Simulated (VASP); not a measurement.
# BN in VASP 6.6.1, single-point calculation

INCAR

```
GGA = PE
LREAL = .FALSE.
PREC = Accurate
ISIF = 2
NBANDS = 11
ISYM = 3
ENCUT = 520
IBRION = -1
ISMEAR = -1
SIGMA = 0.02
LWAVE = .FALSE.
LCHARG = .FALSE.
NSW = 0
EDIFF = 1E-7
LASPH = .TRUE.
NELM = 55
```

KPOINTS

```
KPOINTS created by Atomic Simulation Environment
0
Gamma
12 12 12
0 0 0
```

POSCAR

```
B  N
 1.0000000000000000
     0.0000000000000000    1.7458259350000001    1.7283676755999999
     1.7458259350000001    0.0000000000000000    1.7283676755999999
     1.7458259350000001    1.7458259350000001    0.0000000000000000
 B   N
   1   1
Cartesian
  0.0000000000000000  0.0000000000000000  0.0000000000000000
  1.7458259350000001  1.7458259350000001  1.7283676755999999
```

The recommended PBE PAW datasets give the neutral cell 8 valence electrons.

Command

```
mpirun -np 1 vasp_std
```

Predict the outcome of this run.

VASP stopped with an error.

OSZICAR

```
N       E                     dE             d eps       ncg     rms          rms(c)
DAV:   1     0.120094060360E+02    0.12009E+02   -0.50903E+03  3682   0.735E+02
DAV:   2    -0.142709924998E+02   -0.26280E+02   -0.24904E+02  4196   0.160E+02
DAV:   3    -0.147677212349E+02   -0.49673E+00   -0.49574E+00  4255   0.183E+01
DAV:   4    -0.147681464007E+02   -0.42517E-03   -0.42516E-03  4003   0.596E-01
DAV:   5    -0.147681465905E+02   -0.18975E-06   -0.18975E-06  4189   0.132E-02
```

Standard output (part)

```
POSCAR found type information on POSCAR B N
 POSCAR found :  2 types and       2 ions
 LDA part: xc-table for (Slater+PW92), standard interpolation
 POSCAR, INCAR and KPOINTS ok, starting setup
 WAVECAR not read
 entering main loop
|                     _     ____    _    _    _____     _                     |
|                    | |   | |_) | | |  | | | |  __    | |                    |
|                    |_|   |  _ <  | |  | | | | |_ |   |_|                    |
|                     _    | |_) | | |__| | | |__| |    _                     |
|     internal error in CHECK_FULL_KPOINTS: KPOINTS_FULL not properly         |
|     initialised                                                             |
|     If you are not a developer, you should not encounter this problem.      |
|     Please submit a bug report.                                             |
```

The VASP run behind this (2 atoms in its input) lasted 6.9 s of wall time on one MPI rank of Intel Xeon Platinum 8488C. The host was shared with other jobs, which can slow a run.
